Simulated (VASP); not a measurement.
These are PBE GGA, VASP's PBE PAW potentials (set 64) (plane waves; VASP) values and carry that method's errors.

VASP input:

### KPOINTS
```
Automatic mesh
0
Gamma
2 3 1
0.5 0.5 0.5
```

File POSCAR:
```
CsSnI3
1
   10.4387050000     0.0000000000     0.0000000000
    0.0000000000     4.7110280000     0.0000000000
    0.0000000000     0.0000000000    17.6951310000
Cs Sn I
4 4 12
Direct
  0.5841500000   0.2500000000   0.1699000000
  0.4158500000   0.7500000000   0.8301000000
  0.9158500000   0.7500000000   0.6699000000
  0.0841500000   0.2500000000   0.3301000000
  0.8413600000   0.2500000000   0.9381000000
  0.1586400000   0.7500000000   0.0619000000
  0.6586400000   0.7500000000   0.4381000000
  0.3413600000   0.2500000000   0.5619000000
  0.5268500000   0.7500000000   0.6156000000
  0.4731500000   0.2500000000   0.3844000000
  0.9731500000   0.2500000000   0.1156000000
  0.0268500000   0.7500000000   0.8844000000
  0.7940100000   0.7500000000   0.2913600000
  0.2059900000   0.2500000000   0.7086400000
  0.7059900000   0.2500000000   0.7913600000
  0.2940100000   0.7500000000   0.2086400000
  0.6661100000   0.7500000000   0.9986300000
  0.3338900000   0.2500000000   0.0013700000
  0.8338900000   0.2500000000   0.4986300000
  0.1661100000   0.7500000000   0.5013700000
```

INCAR:
```
ALGO=Normal
EDIFF=1E-6
ENCUT=300
GGA=PE
ISIF=2
ISMEAR=0
LASPH=T
LCHARG=F
LMAXMIX=4
LREAL=Auto
LWAVE=F
NELM=100
PREC=Accurate
SIGMA=0.01
SYSTEM=CsSnI3
```

POTCAR, in this order: Cs_sv Sn_d I (PBE.64 set). Program: vasp_std.

Output of the run:

### OUTCAR
```
 ion  position               nearest neighbor table
   1  0.584  0.250  0.170-
   2  0.416  0.750  0.830-
   3  0.916  0.750  0.670-
   4  0.084  0.250  0.330-
   5  0.841  0.250  0.938-  15 2.96  17 3.17  17 3.17  12 3.19  12 3.19  11 3.43
   6  0.159  0.750  0.062-  16 2.96  18 3.17  18 3.17  11 3.19  11 3.19  12 3.43
   7  0.659  0.750  0.438-  13 2.96  19 3.17  19 3.17  10 3.19  10 3.19   9 3.43
   8  0.341  0.250  0.562-  14 2.96  20 3.17  20 3.17   9 3.19   9 3.19  10 3.43
   9  0.527  0.750  0.616-   8 3.19   8 3.19   7 3.43
  10  0.473  0.250  0.384-   7 3.19   7 3.19   8 3.43
  11  0.973  0.250  0.116-   6 3.19   6 3.19   5 3.43
  12  0.027  0.750  0.884-   5 3.19   5 3.19   6 3.43
  13  0.794  0.750  0.291-   7 2.96
  14  0.206  0.250  0.709-   8 2.96
  15  0.706  0.250  0.791-   5 2.96
  16  0.294  0.750  0.209-   6 2.96
  17  0.666  0.750  0.999-   5 3.17   5 3.17
  18  0.334  0.250  0.001-   6 3.17   6 3.17
  19  0.834  0.250  0.499-   7 3.17   7 3.17
  20  0.166  0.750  0.501-   8 3.17   8 3.17
  LATTYP: Found a simple orthorhombic cell.
 ALAT       =     4.7110280000
 B/A-ratio  =     2.2158019439
 C/A-ratio  =     3.7561082210
 Subroutine PRICEL returns:
 Original cell was already a primitive cell.
 Subroutine GETGRP returns: Found  8 space group operations
The static configuration has the point symmetry S_2 .
 The point group associated with its full space group is D_2h.
The dynamic configuration has the point symmetry S_2 .
 Subroutine INISYM returns: Found  8 space group operations
 Subroutine IBZKPT returns following result:
 Found      2 irreducible k-points:

 Following reciprocal coordinates:
            Coordinates               Weight
  0.250000  0.166667  0.500000      4.000000
  0.250000  0.500000  0.500000      2.000000
   k-points           NKPTS =      2   k-points in BZ     NKDIM =      2   number of bands    NBANDS=    105
   number of dos      NEDOS =    301   number of ions     NIONS =     20
   total plane-waves  NPLWV = 168000
   dimension x,y,z NGX =    60 NGY =   28 NGZ =  100
   dimension x,y,z NGXF=   120 NGYF=   56 NGZF=  200
   ions per type =               4   4  12
   PREC   = accura    normal or accurate (medium, high low for compatibility)
   ISTART =      0    job   : 0-new  1-cont  2-samecut
   ICHARG =      2    charge: 1-file 2-atom 10-const
   ISPIN  =      1    spin polarized calculation?
   LNONCOLLINEAR =      F non collinear calculations
   LSORBIT =      F    spin-orbit coupling
   INIWAV =      1    electr: 0-lowe 1-rand  2-diag
   ENCUT  =  300.0 eV  22.05 Ry    4.70 a.u.  14.74  6.65 24.99*2*pi/ulx,y,z
   NELM   =    100;   NELMIN=  2; NELMDL= -5     # of ELM steps
   EDIFF  = 0.1E-05   stopping-criterion for ELM
   LREAL  =      T    real-space projection
   NLSPLINE    = F    spline interpolate recip. space projectors
   LMAXMIX     =    4 max onsite mixed and CHGCAR
   VOSKOWN=      0    Vosko Wilk Nusair interpolation
   EDIFFG = 0.1E-04   stopping-criterion for IOM
   NSW    =      0    number of steps for IOM
   NBLOCK =      1;   KBLOCK =      1    inner block; outer block
   IBRION =     -1    ionic relax: 0-MD 1-quasi-New 2-CG
   NFREE  =      0    steps in history (QN), initial steepest desc. (CG)
   ISIF   =      2    stress and relaxation
   ISYM   =      2    0-nonsym 1-usesym 2-fastsym
   TEIN   =    0.0    initial temperature
   TEBEG  =    0.0;   TEEND  =   0.0 temperature during run
   SMASS  =  -3.00    Nose mass-parameter (am)
   PSTRESS=    0.0 pullay stress
   NELECT =     176.0000    total number of electrons
   EFERMI =   0.00;   METHOD = LEGACY
   ISMEAR =     0;   SIGMA  =   0.01  broadening in eV -4-tet -1-fermi 0-gaus
   IALGO  =     38    algorithm
   LDIAG  =      T    sub-space diagonalisation (order eigenvalues)
...
```

OSZICAR:
```
       N       E                     dE             d eps       ncg     rms          rms(c)
DAV:   1     0.127789832453E+04    0.12779E+04   -0.53730E+04   468   0.105E+03
DAV:   2     0.116287446983E+03   -0.11616E+04   -0.11186E+04   492   0.268E+02
DAV:   3    -0.489389375912E+02   -0.16523E+03   -0.16375E+03   496   0.124E+02
DAV:   4    -0.567964119165E+02   -0.78575E+01   -0.78194E+01   480   0.321E+01
DAV:   5    -0.571244531217E+02   -0.32804E+00   -0.32774E+00   536   0.616E+00    0.826E+00
DAV:   6    -0.560746118854E+02    0.10498E+01   -0.14453E+00   496   0.375E+00    0.578E+00
DAV:   7    -0.560580908800E+02    0.16521E-01   -0.15880E+00   528   0.291E+00    0.212E+00
DAV:   8    -0.560514008953E+02    0.66900E-02   -0.26699E-01   488   0.160E+00    0.138E+00
DAV:   9    -0.560544624704E+02   -0.30616E-02   -0.16793E-02   504   0.444E-01    0.727E-01
DAV:  10    -0.560559902015E+02   -0.15277E-02   -0.11872E-02   496   0.318E-01    0.138E-01
DAV:  11    -0.560561448489E+02   -0.15465E-03   -0.10970E-03   504   0.945E-02    0.134E-01
DAV:  12    -0.560562675508E+02   -0.12270E-03   -0.26262E-04   480   0.399E-02    0.606E-02
DAV:  13    -0.560564233017E+02   -0.15575E-03   -0.20344E-04   488   0.361E-02    0.493E-02
DAV:  14    -0.560564518322E+02   -0.28531E-04   -0.33474E-05   464   0.163E-02    0.312E-02
DAV:  15    -0.560564510621E+02    0.77012E-06   -0.65589E-06   432   0.735E-03
   1 F= -.56056451E+02 E0= -.56056451E+02  d E =-.641234E-24
```

File OUTCAR:
```
------------------------ aborting loop because EDIFF is reached ----------------------------------------
  FORCE on cell =-STRESS in cart. coord.  units (eV):
  Direction    XX          YY          ZZ          XY          YZ          ZX
  --------------------------------------------------------------------------------------
  Total        7.3074507      7.4463661      7.4561799     -0.0000000      0.0000000      0.0000000
  in kB       13.4542777     13.7100448     13.7281137     -0.0000000      0.0000000      0.0000000
  external PRESSURE =      13.6308121 kB  Pullay stress =       0.0000000 kB
  volume of cell :      870.19
      direct lattice vectors                 reciprocal lattice vectors
    10.438705000  0.000000000  0.000000000     0.095797324  0.000000000  0.000000000
     0.000000000  4.711028000  0.000000000     0.000000000  0.212267896  0.000000000
     0.000000000  0.000000000 17.695131000     0.000000000  0.000000000  0.056512721
 POSITION                                       TOTAL-FORCE (eV/Angst)
 -----------------------------------------------------------------------------------
      6.09777      1.17776      3.00640         0.005898     -0.000000     -0.006319
      4.34094      3.53327     14.68873        -0.005898     -0.000000      0.006319
      9.56029      3.53327     11.85397        -0.005898     -0.000000     -0.006319
      0.87842      1.17776      5.84116         0.005898     -0.000000      0.006319
      8.78271      1.17776     16.59980         0.121613      0.000000      0.179237
      1.65600      3.53327      1.09533        -0.121613      0.000000     -0.179237
      6.87535      3.53327      7.75224        -0.121613     -0.000000      0.179237
      3.56336      1.17776      9.94289         0.121613      0.000000     -0.179237
      5.49963      3.53327     10.89312         0.149796     -0.000000      0.087903
      4.93907      1.17776      6.80201        -0.149796     -0.000000     -0.087903
     10.15843      1.17776      2.04556        -0.149796      0.000000      0.087903
      0.28028      3.53327     15.64957         0.149796     -0.000000     -0.087903
      8.28844      3.53327      5.15565         0.133198     -0.000000     -0.218275
      2.15027      1.17776     12.53948        -0.133198     -0.000000      0.218275
      7.36962      1.17776     14.00322        -0.133198     -0.000000     -0.218275
      3.06908      3.53327      3.69191         0.133198      0.000000      0.218275
      6.95333      3.53327     17.67089        -0.142947     -0.000000      0.087099
      3.48538      1.17776      0.02424         0.142947     -0.000000     -0.087099
      8.70473      1.17776      8.82332         0.142947     -0.000000      0.087099
      1.73397      3.53327      8.87181        -0.142947     -0.000000     -0.087099
 -----------------------------------------------------------------------------------
    total drift:                                0.000000      0.000000     -0.000000
  FREE ENERGIE OF THE ION-ELECTRON SYSTEM (eV)
  ---------------------------------------------------
  free  energy   TOTEN  =       -56.0564510621 eV

  energy  without entropy=      -56.0564510621  energy(sigma->0) =      -56.05645106
```
(Selected blocks of OUTCAR.)

**OUTCAR**
```
 val. band max:        2.2908383356   @ k =   0.2500   0.1667   0.5000

 cond. band min:       5.1064077716   @ k =   0.2500   0.1667   0.5000


 Fermi energy:         2.3621240637

 k-point     1 :       0.2500    0.1667    0.5000
  band No.  band energies     occupation
      1     -18.4851      2.00000
      2     -18.4851      2.00000
      3     -18.4846      2.00000
      4     -18.4846      2.00000
      5     -18.4811      2.00000
      6     -18.4811      2.00000
      7     -18.4808      2.00000
      8     -18.4808      2.00000
      9     -18.4718      2.00000
     10     -18.4718      2.00000
     11     -18.4703      2.00000
     12     -18.4703      2.00000
     13     -18.4672      2.00000
     14     -18.4672      2.00000
     15     -18.4665      2.00000
     16     -18.4665      2.00000
     17     -18.4655      2.00000
     18     -18.4655      2.00000
     19     -18.4639      2.00000
     20     -18.4639      2.00000
     21     -18.4580      2.00000
     22     -18.4580      2.00000
     23     -18.4562      2.00000
     24     -18.4562      2.00000
     25      -9.7078      2.00000
     26      -9.7078      2.00000
     27      -9.5362      2.00000
     28      -9.5362      2.00000
     29      -9.3743      2.00000
     30      -9.3743      2.00000
     31      -9.2772      2.00000
     32      -9.2772      2.00000
     33      -9.2004      2.00000
     34      -9.2004      2.00000
     35      -9.1487      2.00000
     36      -9.1487      2.00000
     37      -5.3427      2.00000
     38      -5.3427      2.00000
     39      -5.3321      2.00000
     40      -5.3321      2.00000
     41      -5.3222      2.00000
     42      -5.3222      2.00000
     43      -5.3008      2.00000
     44      -5.3008      2.00000
     45      -5.2734      2.00000
     46      -5.2734      2.00000
     47      -5.2597      2.00000
     48      -5.2597      2.00000
     49      -3.7963      2.00000
     50      -3.7963      2.00000
     51      -3.6908      2.00000
...
```

At this cut-off the stress carries a Pulay error, which pulls relaxed volumes low. Unless said otherwise, spin-orbit coupling is left out, though it shifts the bands of the heavy elements here.

The structure comes from a computed database's CsSnI3 entry, but its cell was rescaled, so the pressure and forces above aren't those of the entry's own cell. It is the yellow, non-perovskite phase (Pnma, double chains of edge-sharing SnI6 octahedra), so its wide gap isn't that of the black perovskite; how the phases' energies compare isn't given here. The cell was not relaxed at this level. The k-mesh is coarse (spacing up to 0.44 per Å, 2π included), so the numbers may not be converged in it. The half shifts also keep it off Γ, and the band edges are read from just two k-points, so the true PBE gap of this cell may be smaller.
